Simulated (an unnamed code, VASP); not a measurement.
# Cross-check of Cd2TeSe between VASP and the unnamed code, part 2 of 2

Wanted: the spread between two codes on one cell, functional and k mesh. The cell is generated by rule, not measured, and may not be a known phase. The cell is taken from a series of runs on this material, whose earlier steps may have relaxed, scaled, displaced or heated it; both programs get it as it stands.

VASP 6.6.1 and the unnamed code.

So far: The starting structure; the unnamed code: single point, HSE06; VASP: single point, HSE06.

### 3. VASP: single point, HSE06 (continued)

Level of this step: HSE06; plane waves and PAW (Cd, Te, Se); invented cell (VASP).

Numbers of over 12 decimals in the logs are rounded to 6 here.

OUTCAR, selected parts (step 3):

```text
ion  position               nearest neighbor table
   1  0.009  0.990  0.010-  14 2.62  13 2.63  10 2.75   9 2.76
   2  0.995  0.496  0.015-  15 2.60  10 2.73   9 2.74  11 2.74
   3  0.495  0.515  0.996-  13 2.60  12 2.73  11 2.74   9 2.74
   4  0.491  0.990  0.010-  16 2.62  13 2.63  10 2.75  11 2.76
   5  0.991  0.510  0.490-  14 2.62  15 2.63  12 2.75   9 2.76
   6  0.005  0.003  0.487-  16 2.65  14 2.65  15 2.65  10 2.77
   7  0.505  0.987  0.503-  14 2.65  16 2.65  13 2.65  12 2.77
   8  0.509  0.510  0.490-  16 2.62  15 2.63  12 2.75  11 2.76
   9  0.876  0.374  0.874-   2 2.74   3 2.74   1 2.76   5 2.76
  10  0.875  0.876  0.874-   2 2.73   1 2.75   4 2.75   6 2.77
  11  0.376  0.374  0.874-   3 2.74   2 2.74   8 2.76   4 2.76
  12  0.375  0.374  0.376-   3 2.73   8 2.75   5 2.75   7 2.77
  13  0.375  0.878  0.872-   3 2.60   4 2.63   1 2.63   7 2.65
  14  0.874  0.876  0.376-   1 2.62   5 2.62   7 2.65   6 2.65
  15  0.875  0.372  0.378-   2 2.60   5 2.63   8 2.63   6 2.65
  16  0.374  0.876  0.376-   8 2.62   4 2.62   6 2.65   7 2.65

  LATTYP: Found a body centered orthorhombic cell.
 ALAT       =     8.7766459855
 B/A-ratio  =     1.0000445985
 C/A-ratio  =     1.4170818369

 Subroutine GETGRP returns: Found  4 space group operations
 (whereof  1 operations were pure point group operations)

The static configuration has the point symmetry C_1 .
 The point group associated with its full space group is C_2v.

 Found      5 irreducible k-points:

   k-points           NKPTS =      5   k-points in BZ     NKDIM =      8   number of bands    NBANDS=     89

   dimension x,y,z NGX =    60 NGY =   60 NGZ =   60
   dimension x,y,z NGXF=   120 NGYF=  120 NGZF=  120

   ENCUT  =  400.0 eV  29.40 Ry    5.42 a.u.  14.31 14.33 14.33*2*pi/ulx,y,z

   NELECT =     144.0000    total number of electrons

 k-points in reciprocal lattice and weights: Automatic mesh
   0.00000000  0.00000000  0.00000000       0.125
   0.50000000  0.00000000  0.00000000       0.250
   0.00000000  0.50000000  0.00000000       0.250
   0.50000000  0.50000000  0.00000000       0.250
   0.00000000  0.50000000  0.50000000       0.125

  exchange ACFDT corr.  =         0.00000000  see jH, gK, PRB 81, 115126

 average (electrostatic) potential at core
       1 -32.8171       2 -32.7551       3 -32.7551       4 -32.8171       5 -32.8171
       6 -32.8890       7 -32.8890       8 -32.8171       9 -87.5628      10 -87.6299
      11 -87.5628      12 -87.6299      13 -51.9328      14 -51.9810      15 -51.9328
      16 -51.9810

 E-fermi :   1.6922

 k-point     1 :       0.0000    0.0000    0.0000
  band No.  band energies     occupation
    ...
     68       0.8885      2.00000
     69       0.9083      2.00000
     70       1.5420      2.00000
     71       1.6106      2.00000
     72       1.6459      2.00000
     73       2.9521      0.00000
     74       4.0979      0.00000
     75       4.4228      0.00000
     76       4.5814      0.00000
     77       4.9285      0.00000
    ...

 k-point     2 :       0.5000    0.0000    0.0000
  band No.  band energies     occupation
    ...
     68       0.1170      2.00000
     69       0.9984      2.00000
     70       0.9984      2.00000
     71       1.1799      2.00000
     72       1.1799      2.00000
     73       4.4784      0.00000
     74       4.4784      0.00000
     75       5.5522      0.00000
     76       5.5522      0.00000
     77       5.7498      0.00000
    ...

 k-point     3 :       0.0000    0.5000    0.0000
  band No.  band energies     occupation
    ...
     68       0.3111      2.00000
     69       0.8188      2.00000
     70       0.8288      2.00000
     71       1.3263      2.00000
     72       1.3412      2.00000
     73       4.2865      0.00000
     74       4.7407      0.00000
     75       5.5270      0.00000
     76       5.5448      0.00000
     77       5.7134      0.00000
    ...

  Total       10.5537181     10.5728261     10.5728261      0.0000000     -0.0417165      0.0000000
  in kB       35.2976688     35.3615769     35.3615769      0.0000000     -0.1395238      0.0000000
  external PRESSURE =      35.3402742 kB  Pullay stress =       0.0000000 kB

  energy-cutoff  :      400.00
  volume of cell :      479.04
      direct lattice vectors                 reciprocal lattice vectors
     0.000000000  6.206025892 -6.206025892    -0.080403784  0.080566857 -0.080566857
     6.218612807  6.206164282  0.000138390     0.080403784  0.080563264  0.080563264
     6.218612807 -0.000138390 -6.206164282     0.080403784 -0.080563264 -0.080563264

 POSITION                                       TOTAL-FORCE (eV/Angst)
 -----------------------------------------------------------------------------------
      6.21764      6.19696     -0.11684         0.001359     -0.004374     -0.003443
      3.17518      9.24909     -6.26598         0.013064     -0.018359     -0.018359
      9.39379      6.26598     -9.24909         0.013064      0.018359      0.018359
      6.21764      9.19220     -3.11208         0.001359     -0.003443     -0.004374
      6.21764      9.31824     -9.19206         0.001359      0.004374      0.003443
      3.04564      0.04911     -3.05390        -0.000244     -0.008829     -0.008829
      9.26425      9.25993     -6.25513        -0.000244      0.008829      0.008829
      6.21764      6.32300     -6.19682         0.001359      0.003443      0.004374
      7.76165      7.75746    -10.86061        -0.052388      0.000000     -0.000000
     10.88157     10.86904    -10.85205         0.007467      0.048891      0.048891
      7.76165      4.65445     -7.75760        -0.052388      0.000000     -0.000000
      4.66296      4.64603     -4.66301         0.007467     -0.048891     -0.048891
     10.88485      7.77526     -7.73981        -0.001231      0.029184      0.029184
      7.78335     10.86061     -7.75746         0.030614      0.000000     -0.000000
      4.66624      7.73981     -7.77526        -0.001231     -0.029184     -0.029184
      7.78335      7.75760     -4.65445         0.030614      0.000000     -0.000000
 -----------------------------------------------------------------------------------
    total drift:                               -0.000060     -0.000014      0.000018

  FREE ENERGIE OF THE ION-ELECTRON SYSTEM (eV)
  ---------------------------------------------------
  free  energy   TOTEN  =       -50.5098777860 eV

  energy  without entropy=      -50.5098777860  energy(sigma->0) =      -50.50987779

 total charge
# of ion       s       p       d       tot
------------------------------------------
    1        0.432   0.332   9.584  10.347
    2        0.448   0.358   9.577  10.382
    3        0.448   0.358   9.577  10.382
    4        0.432   0.332   9.584  10.347
    5        0.432   0.332   9.584  10.347
    6        0.416   0.306   9.590  10.312
    7        0.416   0.306   9.590  10.312
    8        0.432   0.332   9.584  10.347
    9        1.304   2.286   0.023   3.613
   10        1.304   2.281   0.022   3.607
   11        1.304   2.286   0.023   3.613
   12        1.304   2.281   0.022   3.607
   13        1.446   2.469   0.021   3.936
   14        1.446   2.464   0.020   3.931
   15        1.446   2.469   0.021   3.936
   16        1.446   2.464   0.020   3.931
--------------------------------------------------
tot         14.456  21.654  76.841 112.951

[... 2 further parts left out ...]
```

The run ends at a pressure of 3.53 GPa, with forces up to 0.070 eV/Å.

### 4. Differences

Known differences besides the potentials themselves: exact exchange at q = 0 is treated differently, which shows on coarse meshes; VASP keeps PBE cores, the unnamed code makes them for the functional; fixed occupations in the unnamed code, narrow Gaussian smearing in VASP; the data sets hold 288 valence electrons in the unnamed code (on its PAW soft_1 files) and 144 in VASP; the cutoff is 420 eV in the unnamed code and 400 eV in VASP; VASP takes a coarser grid for exact exchange (PRECFOCK = Fast). Total energies have different zeros and are not compared.

The two programs side by side:

| quantity | unnamed code | VASP | difference |
| --- | --- | --- | --- |
| gap on the k mesh (eV) | 1.329 | 1.306 | +0.023 |

A gap on the mesh is an upper bound, since the band edges may lie between its points.

### 5. What came out

```json
{"difference in gap on the k mesh (single point, HSE06)": "0.023 eV"}
```

In words: The difference in gap on the k mesh is 0.023 eV (single point, HSE06), within the 0.08 eV picked in this series as the mark of a large difference. The data sets hold unlike numbers of valence electrons (288 in the unnamed code and 144 in VASP), so part of the differences may come from the potentials. How closely two codes agree says nothing of how well the functional describes the real material.

[Lines on the potential files, build, host, timing and source positions are cut from VASP's logs without a mark.]

[Logs are printed without paths, hosts, clocks, repeated set-up lines and the standing remarks that a program may print on its own settings, such as how far it seeks lower states.]

[Hosts, paths, dates, database ids (printed as entryN), source tags and the programs' standing remarks are cut or masked in the printed files.]

[VASP runs that did not converge can be left out without a line of their own.]
